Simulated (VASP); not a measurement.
Consider the following.

```xyz
4
Lattice="1.7983 -3.1148 0.0000 1.7983 3.1148 0.0000 0.0000 0.0000 5.3368" Properties=species:S:1:pos:R:3 pbc="T T T"
Mn     0.0000     0.0000     2.6684
Mn     0.0000     0.0000     0.0000
As     1.7983     1.0383     1.3342
As     1.7983    -1.0383     4.0026
```
Starting moments (μB, in the order of the record's atoms Mn Mn As As): 2.5 2.5 -0.1 -0.1.

Calculation: vdW-DF-cx, VASP's PBE PAW potentials (set 64) (plane waves; VASP). Numerical set-up: 520 eV cut-off, 11×11×7 Γ-centred mesh, tetrahedra with Blöchl corrections, potentials Mn_pv As.

The cores are frozen, which limits the accuracy of field gradients.

**Question.** Give the principal components of the electric field gradient (V/Å²) and the asymmetry η at each nucleus.

**Answer.** 
```csv
atom,Vxx,Vyy,Vzz,η
Mn1,22.7,22.7,-45.4,0.00
Mn2,22.7,22.7,-45.4,0.00
As3,-14.2,-14.2,28.4,0.00
As4,-14.2,-14.2,28.4,0.00
```

The compound is MnAs in the NiAs type structure. It was started ferromagnetic and relaxed first, which changed the volume by -12 % from a cell close to the measured one. So large a shrinkage suggests a lower moment than in the real high-spin ferromagnet, so these gradients belong to the compressed cell and shouldn't be taken as those of real MnAs.
